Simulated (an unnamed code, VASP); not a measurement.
## NaGeSe: VASP beside the unnamed code

```
Ge Na Se
1.0
     4.35741    0.00000    0.00000
     0.00000    4.35741    0.00000
     0.00000    0.00000    7.01949
Ge Na Se
2 2 2
Direct
  0.00000 0.50000 0.67538
  0.50000 0.00000 0.32462
  0.00000 0.00000 0.00000
  0.50000 0.50000 0.00000
  0.00000 0.50000 0.30904
  0.50000 0.00000 0.69096
```

The cell was built by a generator and needn't be a form met in nature.

Alike in both runs: functional r2SCAN; k mesh 4 × 4 × 3; no spin polarisation.

The unnamed code relaxed the structure, and its values are those at the end. VASP's run is a single point on that final structure, the one shown.

|  | VASP | unnamed code |
| --- | --- | --- |
| version | VASP 6.6.1 | unnamed code |
| potentials or method | VASP PAW PBE potentials, release 64 (Ge_d, Na_pv, Se) | PAW plane waves |
| plane-wave cutoff (eV) | 520 | 500 |
| occupations | fermi-dirac, width 0.1 eV | fermi-dirac |
| valence electrons in the cell | 54 | 78 |

The unnamed code gave:

```
gap on the k mesh at the Fermi level (eV) : none
pressure (GPa)                            : 0.0
rms of the force components (eV/Å)        : 0.000
```

Problem. Estimate VASP's values.

Solution. gap on the k mesh at the Fermi level (eV): none; pressure (GPa): -0.1; rms of the force components (eV/Å): 0.008.

A gap of «none» marks a metal or a gap that the smearing closes. The two sets of potentials don't hold the same shells in valence.

Caveats: the k mesh is coarse (spacing up to 0.36 Å⁻¹), so the values aren't converged; the PAW data sets were made with another functional, which shifts forces and pressure a little (VASP).
